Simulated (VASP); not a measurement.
# CdC2 (I4/mmm) in VASP: a series of runs

One crystal, CdC2, is run at these levels: PBEsol; tasks: single point, relaxation of cell and atoms.

All numbers are computed with VASP 6.6.1; they aren't measurements. Logs are shortened: lines on timing, memory, paths and dates and some standing lists are left out, and cuts for length are marked.

### Step 1. The crystal as given

The structure is tetragonal, space group I4/mmm (No. 139). Conventional cell: a = 4.187 Å, b = 4.187 Å, c = 5.429 Å, α = 90.00°, β = 90.00°, γ = 90.00°. Cd (site symmetry 4/mmm) has 2 C at 2.09 Å as nearest neighbours. C (site symmetry 4mm) is surrounded by 1 C at 1.24 Å.

The cell comes from a database or a generator and needn't be the stable form of this composition.

### Step 2. Single point, PBEsol

The input, INCAR:

```
ALGO = Normal ; EDIFF = 1E-6
ENCUT = 520 ; GGA = PS
ISIF = 2 ; ISMEAR = 0
LASPH = T ; LCHARG = T
LELF = T ; LREAL = F
LVHAR = T ; LWAVE = F
NBANDS = 17 ; NELM = 100
PREC = Accurate ; SIGMA = 0.02
```

The input, KPOINTS:

```
k-points
0
Gamma
  8 8 8
```

The input, POSCAR:

```
CdC2
1.0
   -2.0934619416      2.0934619416      2.7146032440
    2.0934619416     -2.0934619416      2.7146032440
    2.0934619416      2.0934619416     -2.7146032440
Cd C
1 2
Direct
    0.0000000000      0.0000000000      0.0000000000
    0.6145981046      0.6145981046      0.0000000000
    0.3854018954      0.3854018954      0.0000000000
```

Potentials or basis: VASP PAW PBE potentials, release 64 (Cd, C).

Launch:

```sh
$ cat potpaw_PBE.64/Cd/POTCAR potpaw_PBE.64/C/POTCAR > POTCAR
$ mpirun -np 1 vasp_std > vasp.out
```

OUTCAR:

```text
EDIFF = 1E-6
   ENCUT = 520
   GGA = PS
   ISIF = 2
   ISMEAR = 0
   LASPH = T
   LREAL = F
   NELM = 100
   PREC = Accurate

 ion  position               nearest neighbor table
   1  0.000  0.000  0.000-   2 2.09   3 2.09
   2  0.615  0.615  0.000-   3 1.24   1 2.09
   3  0.385  0.385  0.000-   2 1.24   1 2.09

  LATTYP: Found a body centered tetragonal cell.
 ALAT       =     4.1869238832
 C/A-ratio  =     1.2967053234

  Lattice vectors:

 A1 = (  -2.0934619416,   2.0934619416,   2.7146032440)
 A2 = (   2.0934619416,  -2.0934619416,   2.7146032440)
 A3 = (   2.0934619416,   2.0934619416,  -2.7146032440)

Analysis of symmetry for initial positions (statically):
=====================================================================
 Subroutine PRICEL returns:
 Original cell was already a primitive cell.

 Routine SETGRP: Setting up the symmetry group for a
 body centered tetragonal supercell.

 Subroutine GETGRP returns: Found 16 space group operations
 (whereof 16 operations were pure point group operations)
 out of a pool of 16 trial point group operations.

The static configuration has the point symmetry D_4h.

Analysis of symmetry for dynamics (positions and initial velocities):
=====================================================================
 Subroutine PRICEL returns:
 Original cell was already a primitive cell.

 Routine SETGRP: Setting up the symmetry group for a
 body centered tetragonal supercell.

 Subroutine GETGRP returns: Found 16 space group operations
 (whereof 16 operations were pure point group operations)
 out of a pool of 16 trial point group operations.

The dynamic configuration has the point symmetry D_4h.

 Subroutine INISYM returns: Found 16 space group operations
 (whereof 16 operations are pure point group operations),
 and found     1 'primitive' translations

----------------------------------------------------------------------------------------

                                     Primitive cell

  volume of cell :      47.5879

  direct lattice vectors                    reciprocal lattice vectors
    -2.093461942  2.093461942  2.714603244     0.000000000  0.238838830  0.184188979
     2.093461942 -2.093461942  2.714603244     0.238838830  0.000000000  0.184188979
     2.093461942  2.093461942 -2.714603244     0.238838830  0.238838830  0.000000000

  length of vectors
     4.016744524  4.016744524  4.016744524     0.301611615  0.301611615  0.337769112

  position of ions in fractional coordinates (direct lattice)
     0.000000000  0.000000000  0.000000000
     0.614598105  0.614598105  0.000000000
     0.385401895  0.385401895  0.000000000

  ion indices of the primitive-cell ions
   primitive index   ion index
                 1           1
                 2           2
                 3           3

----------------------------------------------------------------------------------------

 KPOINTS: k-points

Automatic generation of k-mesh.
 Grid dimensions read from file:
 generate k-points for:    8    8    8

 Generating k-lattice:

  Cartesian coordinates                     Fractional coordinates (reciprocal lattice)
     0.000000000  0.029854854  0.023023622     0.125000000  0.000000000  0.000000000
     0.029854854  0.000000000  0.023023622     0.000000000  0.125000000  0.000000000
     0.029854854  0.029854854  0.000000000     0.000000000  0.000000000  0.125000000

  Length of vectors
     0.037701452  0.037701452  0.042221139

  Shift w.r.t. Gamma in fractional coordinates (k-lattice)
     0.000000000  0.000000000  0.000000000

 Subroutine IBZKPT returns following result:
 ===========================================

 Found     59 irreducible k-points:

 Following reciprocal coordinates:
            Coordinates               Weight
  0.000000  0.000000  0.000000      1.000000
  0.125000  0.000000  0.000000      8.000000
  0.250000  0.000000  0.000000      8.000000
  0.375000 -0.000000  0.000000      8.000000
  0.500000  0.000000  0.000000      4.000000
  0.125000  0.125000  0.000000      8.000000
[... 16 lines left out ...]
  0.250000  0.125000  0.125000     16.000000
  0.375000  0.125000  0.125000      8.000000
 [... further k-points ...]
   k-points           NKPTS =     59   k-points in BZ     NKDIM =     59   number of bands    NBANDS=     17
   number of dos      NEDOS =    301   number of ions     NIONS =      3
   total plane-waves  NPLWV =  27000
   dimension x,y,z NGX =    30 NGY =   30 NGZ =   30
   dimension x,y,z NGXF=    60 NGYF=   60 NGZF=   60
   ions per type =               1   2
   NGX,Y,Z   is equivalent  to a cutoff of  12.42, 12.42, 12.42 a.u.
   NGXF,Y,Z  is equivalent  to a cutoff of  24.83, 24.83, 24.83 a.u.
 SYSTEM =  unknown system
   PREC   = accura    normal or accurate (medium, high low for compatibility)
   ISTART =      0    job   : 0-new  1-cont  2-samecut
   ICHARG =      2    charge: 1-file 2-atom 10-const
   ISPIN  =      1    spin polarized calculation?
   LNONCOLLINEAR =      F non collinear calculations
   LSORBIT =      F    spin-orbit coupling
   LASPH  =      T    aspherical Exc in radial PAW
   ENCUT  =  520.0 eV  38.22 Ry    6.18 a.u.   7.47  7.47  7.47*2*pi/ulx,y,z
   NELM   =    100;   NELMIN=  2; NELMDL= -5     # of ELM steps
   EDIFF  = 0.1E-05   stopping-criterion for ELM
   LREAL  =      F    real-space projection
   EDIFFG = 0.1E-04   stopping-criterion for IOM
   NSW    =      0    number of steps for IOM
   IBRION =     -1    ionic relax: 0-MD 1-quasi-New 2-CG
   NFREE  =      0    steps in history (QN), initial steepest desc. (CG)
   ISIF   =      2    stress and relaxation
   ISYM   =      2    0-nonsym 1-usesym 2-fastsym
   POTIM  = 0.5000    time-step for ionic-motion
   TEBEG  =    0.0;   TEEND  =   0.0 temperature during run
   PSTRESS=    0.0 pullay stress
   NELECT =      20.0000    total number of electrons
   NUPDOWN=      -1.0000    fix difference up-down
   EMIN   =  10.00;   EMAX   =-10.00  energy-range for DOS
   EFERMI =   0.00;   METHOD = LEGACY
   ISMEAR =     0;   SIGMA  =   0.02  broadening in eV -4-tet -1-fermi 0-gaus
   EFERMI_NEDOS =   21; number of points for ismear=-14 and -15
   IALGO  =     38    algorithm
   IMIX   =      4    mixing-type and parameters
     AMIX     =   0.40;   BMIX     =  1.00
     AMIX_MAG =   1.60;   BMIX_MAG =  1.00
  volume/ion in A,a.u.               =      15.86       107.05
  Fermi-wavevector in a.u.,A,eV,Ry     =   1.226270  2.317314 20.459589  1.503737
  Thomas-Fermi vector in A             =   2.361277
   LORBIT       =      0    0 simple, 1 ext, 2 COOP (PROOUT), +10 PAW based schemes
   GGA     = PS    functional components
   LHFCALC =     F    Hartree Fock is set to
   AEXX    =    0.0000 exact exchange contribution
   IVDW    =     0    specifies the selected vdW correction
   LEPSILON=     F    determine dielectric tensor
   LRPA    =     F    only Hartree local field effects (RPA)
 non-spin polarized calculation
 Gauss-broadening in eV      SIGMA  =   0.02
  energy-cutoff  :      520.00
  volume of cell :       47.59
 maximum number of plane-waves:      1296
 NGX is ok and might be reduce to    30
   NGX = 15   NGY = 15   NGZ = 15

 number of electron      20.0000003 magnetization

 Free energy of the ion-electron system (eV)
  ---------------------------------------------------
  ext. energy  EPLUGINS =         0.00000000
  ---------------------------------------------------
  free energy    TOTEN  =       -17.11950739 eV

  energy without entropy =      -17.11950739  energy(sigma->0) =      -17.11950739

 E-fermi :   0.4815     XC(G=0):  -9.9842

 val. band max:        0.3671561225   @ k =  -0.2500   0.2500   0.2500
 cond. band min:       3.7503625594   @ k =   0.5000   0.0000   0.0000
 fundamental gap:      3.3832064369
 Fermi energy:         0.4814684150

 k-point     1 :       0.0000    0.0000    0.0000
  band No.  band energies     occupation
      1     -12.7991      2.00000
      2      -7.5568      2.00000
      3      -6.7588      2.00000
      4      -6.7588      2.00000
      5      -6.5659      2.00000
      6      -6.5551      2.00000
[... 9 lines left out ...]
     16      11.7216      0.00000
     17      12.1414      0.00000

 k-point     2 :       0.1250    0.0000    0.0000
  band No.  band energies     occupation
      1     -12.7330      2.00000
      2      -7.6492      2.00000
      3      -6.7620      2.00000
      4      -6.7508      2.00000
      5      -6.5725      2.00000
      6      -6.5532      2.00000
[... 9 lines left out ...]
     16      11.3286      0.00000
     17      13.0942      0.00000

 k-point     3 :       0.2500    0.0000    0.0000
  band No.  band energies     occupation
      1     -12.5638      2.00000
      2      -7.8778      2.00000
      3      -6.7784      2.00000
      4      -6.7667      2.00000
      5      -6.5508      2.00000
      6      -6.5429      2.00000
[... 9 lines left out ...]
     16      11.3889      0.00000
     17      13.7125      0.00000

 k-point     4 :       0.3750   -0.0000    0.0000
  band No.  band energies     occupation
      1     -12.3781      2.00000
      2      -8.1163      2.00000
      3      -6.8155      2.00000
      4      -6.8130      2.00000
      5      -6.5224      2.00000
      6      -6.4948      2.00000
[... 9 lines left out ...]
     16      11.6922      0.00000
     17      14.2793      0.00000

 k-point     5 :       0.5000    0.0000    0.0000
  band No.  band energies     occupation
      1     -12.2951      2.00000
      2      -8.2193      2.00000
      3      -6.8376      2.00000
      4      -6.8355      2.00000
      5      -6.5113      2.00000
      6      -6.4672      2.00000
[... 9 lines left out ...]
     16      11.8640      0.00000
     17      14.4824      0.00000

 k-point     6 :       0.1250    0.1250    0.0000
  band No.  band energies     occupation
      1     -12.6163      2.00000
      2      -7.8794      2.00000
      3      -6.7673      2.00000
      4      -6.7562      2.00000
      5      -6.5542      2.00000
      6      -6.5497      2.00000
[... 9 lines left out ...]
     16      11.4084      0.00000
     17      13.0874      0.00000

 k-point     7 :       0.2500    0.1250   -0.0000
  band No.  band energies     occupation
      1     -12.4407      2.00000
      2      -8.1079      2.00000
      3      -6.7930      2.00000
      4      -6.7749      2.00000
      5      -6.5396      2.00000
      6      -6.5038      2.00000
[... 9 lines left out ...]
     16      11.8238      0.00000
     17      13.5386      0.00000

 k-point     8 :       0.3750    0.1250    0.0000
  band No.  band energies     occupation
      1     -12.3091      2.00000
      2      -8.2109      2.00000
      3      -6.8265      2.00000
      4      -6.7897      2.00000
      5      -6.5167      2.00000
      6      -6.4698      2.00000
[... 9 lines left out ...]
     16      12.1488      0.00000
     17      14.0342      0.00000
[... 203 lines left out ...]
      1     -12.3938      2.00000
      2      -7.5636      2.00000
      3      -6.8493      2.00000
      4      -6.5377      2.00000
      5      -6.4682      2.00000
      6      -6.4510      2.00000
[... 9 lines left out ...]
     16      14.1928      0.00000
     17      15.3816      0.00000

 k-point    20 :      -0.3750    0.3750    0.0000
  band No.  band energies     occupation
      1     -12.4566      2.00000
      2      -7.4541      2.00000
      3      -6.8479      2.00000
      4      -6.5374      2.00000
      5      -6.5038      2.00000
      6      -6.4732      2.00000
[... 9 lines left out ...]
     16      14.2187      0.00000
     17      15.2877      0.00000

 k-point    21 :       0.5000    0.5000    0.0000
  band No.  band energies     occupation
      1     -12.4085      2.00000
      2      -7.4355      2.00000
      3      -6.8632      2.00000
      4      -6.4819      2.00000
      5      -6.4556      2.00000
      6      -6.4244      2.00000
[... 9 lines left out ...]
     16      13.9443      0.00000
     17      15.0293      0.00000

 k-point    22 :       0.1250    0.1250    0.1250
  band No.  band energies     occupation
      1     -12.4889      2.00000
      2      -7.8647      2.00000
      3      -6.8036      2.00000
      4      -6.7520      2.00000
      5      -6.5141      2.00000
      6      -6.5117      2.00000
[... 9 lines left out ...]
     16      13.1337      0.00000
     17      13.8977      0.00000

 k-point    23 :       0.2500    0.1250    0.1250
  band No.  band energies     occupation
      1     -12.3467      2.00000
      2      -8.0953      2.00000
      3      -6.8025      2.00000
      4      -6.7791      2.00000
      5      -6.4960      2.00000
      6      -6.4664      2.00000
[... 9 lines left out ...]
     16      13.4724      0.00000
     17      14.5911      0.00000

 k-point    24 :       0.3750    0.1250    0.1250
  band No.  band energies     occupation
      1     -12.2845      2.00000
      2      -8.1903      2.00000
      3      -6.7948      2.00000
      4      -6.7924      2.00000
      5      -6.4865      2.00000
      6      -6.4564      2.00000
[... 9 lines left out ...]
     16      13.5004      0.00000
     17      14.9368      0.00000

 [... further k-points ...]

------------------------ aborting loop because EDIFF is reached ----------------------------------------

  FORCE on cell =-STRESS in cart. coord.  units (eV):
  Direction    XX          YY          ZZ          XY          YZ          ZX
  --------------------------------------------------------------------------------------
  -------------------------------------------------------------------------------------
  Total        0.0352206      0.0352206      0.5957670      0.0000000     -0.0000000      0.0000000
  in kB        1.1857970      1.1857970     20.0581357      0.0000000     -0.0000000      0.0000000
  external PRESSURE =       7.4765766 kB  Pullay stress =       0.0000000 kB

 VOLUME and BASIS-vectors are now :
 -----------------------------------------------------------------------------
  energy-cutoff  :      520.00
  volume of cell :       47.59
      direct lattice vectors                 reciprocal lattice vectors
    -2.093461942  2.093461942  2.714603244     0.000000000  0.238838830  0.184188979
     2.093461942 -2.093461942  2.714603244     0.238838830  0.000000000  0.184188979
     2.093461942  2.093461942 -2.714603244     0.238838830  0.238838830  0.000000000

 POSITION                                       TOTAL-FORCE (eV/Angst)
 -----------------------------------------------------------------------------------
      0.00000      0.00000      0.00000         0.000000      0.000000     -0.000000
      0.00000      0.00000      3.33678         0.000000      0.000000      0.028513
      0.00000      0.00000      2.09243        -0.000000     -0.000000     -0.028513
 -----------------------------------------------------------------------------------
    total drift:                               -0.000000     -0.000000     -0.000000

  FREE ENERGIE OF THE ION-ELECTRON SYSTEM (eV)
  ---------------------------------------------------
  free  energy   TOTEN  =       -17.1195073873 eV

  energy  without entropy=      -17.1195073873  energy(sigma->0) =      -17.11950739
```

Wall time 38 s (1 thread of Intel Xeon Platinum 8259CL at 2.50GHz (Skylake/Cascade Lake), shared host); peak memory 0.19 GiB.

What came out:

| Property | Result |
| --- | --- |
| Free energy | -17.1195 eV |
| Pressure | 0.7 GPa |
| Largest force | 0.029 eV/Å |
| Band gap on the k mesh | 3.38 eV, indirect (least direct gap 3.95 eV) |

Forces on the atoms (eV/Å):
```
Cd   0.000  0.000  0.000
C    0.000  0.000  0.029
C    0.000  0.000 -0.029
```

Caveat: the standard files for N, O and F lose accuracy on very short bonds; the PAW data sets were made with another functional, which shifts forces and pressure a little. PBEsol gaps usually lie below the measured ones, often by a third to a half.

[end of part 1 of 2]
